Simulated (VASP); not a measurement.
Input:

```cif
data_CoTi
_chemical_formula_sum 'Ti1 Co1'
_space_group_name_H-M_alt 'Pm-3m'
_space_group_IT_number 221
_space_group_name_Hall '-P 4 2 3'
_cell_length_a 2.96584
_cell_length_b 2.96584
_cell_length_c 2.96584
_cell_angle_alpha 90.000
_cell_angle_beta 90.000
_cell_angle_gamma 90.000
loop_
_atom_site_label
_atom_site_type_symbol
_atom_site_symmetry_multiplicity
_atom_site_Wyckoff_symbol
_atom_site_fract_x
_atom_site_fract_y
_atom_site_fract_z
_atom_site_occupancy
Ti1 Ti 1 a 0.00000 0.00000 0.00000 1
Co1 Co 1 b 0.50000 0.50000 0.50000 1
```

All values below come from PBE GGA, VASP's PBE PAW potentials (set 64) (plane waves; VASP 6.6.1). Settings: 480 eV cut-off, 12×12×12 Γ-centred mesh, first-order Methfessel-Paxton smearing of 0.10 eV, potentials Ti_sv Co.

The cell above is not at zero pressure at this level: it is already under 0.45 GPa, so the volume changes below are slightly smaller than those from the zero-pressure cell. Other phases were not tried.

Q: The cell is relaxed at 2 GPa. What happens?

A: The volume per atom goes from 13.04 to 12.93 Å³ (-0.8 %), and the cell becomes a = 2.9575 Å, b = 2.9575 Å, c = 2.9575 Å, α = 90.00°, β = 90.00°, γ = 90.00°, space group Pm-3m.

Q: The cell is relaxed at 10 GPa. What happens?

A: The volume per atom goes from 13.04 to 12.43 Å³ (-4.7 %), and the cell becomes a = 2.9184 Å, b = 2.9184 Å, c = 2.9184 Å, α = 90.00°, β = 90.00°, γ = 90.00°, space group Pm-3m.

Failed runs are left out, and for metals the shear rows, which the mesh's noise covers.

The compound is TiCo in the CsCl type structure. The run is not spin-polarised, so no magnetic state was tried. The electron count is odd and the run is not spin-polarised, which forces a metal.
